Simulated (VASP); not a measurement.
# CoS (P6/mmm) in VASP: notebook, part 2 of 2

VASP 6.6.1. Earlier steps stand in the parts before.

### Step 4. Single point, PBE, collinear spin, ferromagnetic start

This run uses another cell than the first one, of 14.83 Å³/atom.

File INCAR:

```
SYSTEM = CoS
PREC = Accurate
ENCUT = 520
EDIFF = 1E-6
ISMEAR = 0
SIGMA = 0.1
LREAL = .False.
LASPH = .True.
NELM = 150
ALGO = Normal
ISIF = 2
LWAVE = .False.
LCHARG = .False.
ISPIN = 2
MAGMOM = 3 0
LORBIT = 11
LMAXMIX = 4
GGA = PE
NBANDS = 18
```

File KPOINTS:

```
regular mesh
0
Gamma
  6 6 6
  0 0 0
```

File POSCAR:

```
CoS
1.0
    3.1539874700      0.0000000000      0.0000000000
   -1.5769937400      2.7314332800      0.0000000000
    0.0000000000      0.0000000000      3.4419549400
Co S
1 1
Direct
    0.0000000000      0.0000000000      0.5000000000
    0.0000000000      0.0000000000      0.0000000000
```

Potentials or basis: VASP PAW PBE potentials, release 64 (Co, S).

Launch:

```bash
$ cat potpaw_PBE.64/Co/POTCAR potpaw_PBE.64/S/POTCAR > POTCAR
$ mpirun -np 1 vasp_std > vasp.out
```

OUTCAR:

```text
SYSTEM = CoS
   PREC = Accurate
   ENCUT = 520
   EDIFF = 1E-6
   ISMEAR = 0
   LREAL = .False.
   LASPH = .True.
   NELM = 150
   ISIF = 2
   ISPIN = 2
   LORBIT = 11
   GGA = PE

 ion  position               nearest neighbor table
   1  0.000  0.000  0.500-   2 1.72   2 1.72
   2  0.000  0.000  0.000-   1 1.72   1 1.72

  LATTYP: Found a hexagonal cell.
 ALAT       =     3.1539874700
 C/A-ratio  =     1.0913026677

  Lattice vectors:

 A1 = (   3.1539874700,   0.0000000000,   0.0000000000)
 A2 = (  -1.5769937400,   2.7314332800,   0.0000000000)
 A3 = (   0.0000000000,   0.0000000000,   3.4419549400)

Analysis of symmetry for initial positions (statically):
=====================================================================
 Subroutine PRICEL returns:
 Original cell was already a primitive cell.

 Routine SETGRP: Setting up the symmetry group for a
 hexagonal supercell.

 Subroutine GETGRP returns: Found 24 space group operations
 (whereof 24 operations were pure point group operations)
[... 703 lines left out ...]
      6       6.1173      1.00000
[... 493 lines left out ...]
     17      24.5846      0.00000
     18      29.3250      0.00000

 [... further k-points ...]

------------------------ aborting loop because EDIFF is reached ----------------------------------------

  FORCE on cell =-STRESS in cart. coord.  units (eV):
  Direction    XX          YY          ZZ          XY          YZ          ZX
  --------------------------------------------------------------------------------------
  -------------------------------------------------------------------------------------
  Total       -0.4933162     -0.4933162     41.3229848      0.0000000     -0.0000000      0.0000000
  in kB      -26.6550957    -26.6550959   2232.7830400      0.0000000     -0.0000000      0.0000000
  external PRESSURE =     726.4909495 kB  Pullay stress =       0.0000000 kB

 VOLUME and BASIS-vectors are now :
 -----------------------------------------------------------------------------
  energy-cutoff  :      520.00
  volume of cell :       29.65
      direct lattice vectors                 reciprocal lattice vectors
     3.153987470  0.000000000  0.000000000     0.317058964  0.183054078  0.000000000
    -1.576993740  2.731433280  0.000000000     0.000000000  0.366108155  0.000000000
     0.000000000  0.000000000  3.441954940     0.000000000  0.000000000  0.290532566

 POSITION                                       TOTAL-FORCE (eV/Angst)
 -----------------------------------------------------------------------------------
      0.00000      0.00000      1.72098         0.000000      0.000000      0.000000
      0.00000      0.00000      0.00000         0.000000      0.000000      0.000000
 -----------------------------------------------------------------------------------
    total drift:                                0.000000     -0.000000      0.000000

  FREE ENERGIE OF THE ION-ELECTRON SYSTEM (eV)
  ---------------------------------------------------
  free  energy   TOTEN  =        -7.0664963319 eV

  energy  without entropy=       -7.0510709419  energy(sigma->0) =       -7.05878364

 total charge

# of ion       s       p       d       tot
------------------------------------------
    1        0.586   0.900   7.807   9.293
    2        1.407   2.514   0.000   3.921
--------------------------------------------------
tot          1.993   3.415   7.807  13.215

 magnetization (x)

# of ion       s       p       d       tot
------------------------------------------
    1        0.013   0.012   0.327   0.351
    2        0.002   0.049   0.000   0.050
--------------------------------------------------
tot          0.015   0.060   0.327   0.402
```

OSZICAR:

```text
N       E                     dE             d eps       ncg     rms          rms(c)
DAV:   1     0.776437565600E+02    0.77644E+02   -0.68366E+03  2048   0.891E+02
DAV:   2    -0.275310584404E+01   -0.80397E+02   -0.70540E+02  2182   0.197E+02
DAV:   3    -0.830290329536E+01   -0.55498E+01   -0.54534E+01  2466   0.536E+01
DAV:   4    -0.839107957733E+01   -0.88176E-01   -0.88046E-01  2350   0.659E+00
DAV:   5    -0.839292017407E+01   -0.18406E-02   -0.18404E-02  2486   0.999E-01    0.245E+01
DAV:   6    -0.110484279494E+02   -0.26555E+01   -0.25000E+01  2242   0.808E+01    0.211E+01
DAV:   7    -0.720883803245E+01    0.38396E+01   -0.13226E+01  2292   0.617E+01    0.847E+00
DAV:   8    -0.709426187934E+01    0.11458E+00   -0.48903E-01  2526   0.802E+00    0.292E+00
DAV:   9    -0.706923621345E+01    0.25026E-01   -0.59352E-02  2698   0.226E+00    0.121E+00
DAV:  10    -0.706598926601E+01    0.32469E-02   -0.15192E-02  2810   0.103E+00    0.511E-01
DAV:  11    -0.706546685572E+01    0.52241E-03   -0.30693E-03  2544   0.685E-01    0.310E-01
DAV:  12    -0.706593903846E+01   -0.47218E-03   -0.72102E-04  2540   0.332E-01    0.155E-01
DAV:  13    -0.706615523648E+01   -0.21620E-03   -0.27535E-04  2656   0.198E-01    0.140E-01
DAV:  14    -0.706630819895E+01   -0.15296E-03   -0.25424E-04  2578   0.186E-01    0.101E-01
DAV:  15    -0.706647850046E+01   -0.17030E-03   -0.75360E-04  2504   0.344E-01    0.554E-02
DAV:  16    -0.706648353222E+01   -0.50318E-05   -0.34652E-04  3018   0.207E-01    0.206E-02
DAV:  17    -0.706649601011E+01   -0.12478E-04   -0.82064E-05  2576   0.110E-01    0.991E-03
DAV:  18    -0.706649633185E+01   -0.32175E-06   -0.22183E-06  2008   0.148E-02
   1 F= -.70664963E+01 E0= -.70587836E+01  d E =-.154254E-01  mag=     0.4197
```

stdout:

```text
POSCAR found type information on POSCAR CoS
 POSCAR found :  2 types and       2 ions
 scaLAPACK will be used
 LDA part: xc-table for (Slater+PW92), standard interpolation
 POSCAR, INCAR and KPOINTS ok, starting setup
 FFT: planning ... GRIDC
 FFT: planning ... GRID_SOFT
 FFT: planning ... GRID
 WAVECAR not read
 entering main loop
```

Run time: 19 s. Hardware: 1 thread of Intel Xeon 6975P-C (Granite Rapids), shared host; peak memory 0.16 GiB.

What came out:

| Property | Result |
| --- | --- |
| Free energy | -7.0665 eV |
| Pressure | 72.6 GPa |
| Net moment | 0.42 μB per cell |
| Site moments | Co +0.35; S +0.05 μB |
| Valence electrons inside the program's atomic spheres | Co 9.29; S 3.92 |

Levels at points of the mesh, in eV from the Fermi level:
Spin up:
```csv
k point,band 4,band 5,band 6,band 7,band 8,band 9,band 10,band 11
"(0.00, 0.00, 0.00)",-2.76,-2.76,-1.20,-1.20,-0.46,-0.46,4.14,10.83
"(0.50, 0.00, 0.00)",-2.89,-2.75,-1.94,-1.75,-0.90,-0.45,7.21,7.24
"(0.00, 0.00, 0.50)",-4.40,-3.57,-1.07,-1.07,3.40,3.40,8.41,10.91
"(0.50, 0.00, 0.50)",-4.89,-1.89,-0.41,0.76,0.87,1.11,2.65,6.94
```
Spin down:
```tsv
k point	band 5	band 6	band 7	band 8	band 9	band 10
(0.00, 0.00, 0.00)	-2.51	-0.82	-0.82	-0.35	-0.35	4.25
(0.50, 0.00, 0.00)	-2.48	-1.87	-1.66	-0.54	-0.04	7.25
(0.00, 0.00, 0.50)	-3.39	-0.68	-0.68	3.60	3.60	8.43
(0.50, 0.00, 0.50)	-1.59	0.01	1.00	1.13	1.16	2.86
```

Caveat: the k points lie up to 0.38 Å⁻¹ apart; a cell with one magnetic atom can't hold antiferromagnetic order, which such compounds often take. With open d or f shells a metallic result of PBE can be an artefact of self-interaction; +U or a hybrid may open a gap.

### Step 5. Summary

```tsv
task	spin	cell	k mesh	cutoff (eV)	gap on the mesh (eV)	pressure (GPa)
single point	off	a = 2.685, b = 2.685, c = 4.233 Å, angles 90.0, 90.0, 120.0°, 2 atoms	24 × 24 × 14	520	none	0.1
relaxation of cell and atoms	off	relaxed from a = 2.708, b = 2.708, c = 4.212 Å, angles 90.0, 90.0, 120.0°, 2 atoms	24 × 24 × 14	600	none	0.0
single point	collinear, ferromagnetic start	a = 3.154, b = 3.154, c = 3.442 Å, angles 90.0, 90.0, 120.0°, 2 atoms	6 × 6 × 6	520	none	72.6
```

Alike in all rows: level PBE; potentials or basis VASP PAW PBE potentials, release 64 (Co, S); smearing gaussian 0.1 eV.

Caveats: some runs use coarse meshes; an odd number of electrons without spin polarisation forces a metal (at least some runs); a magnetic or distorted state may lie lower (at least some runs); a cell with one magnetic atom can't hold antiferromagnetic order, which such compounds often take (at least some runs).

Total energies depend on the potentials used, so only differences within one code and one set of settings carry meaning.
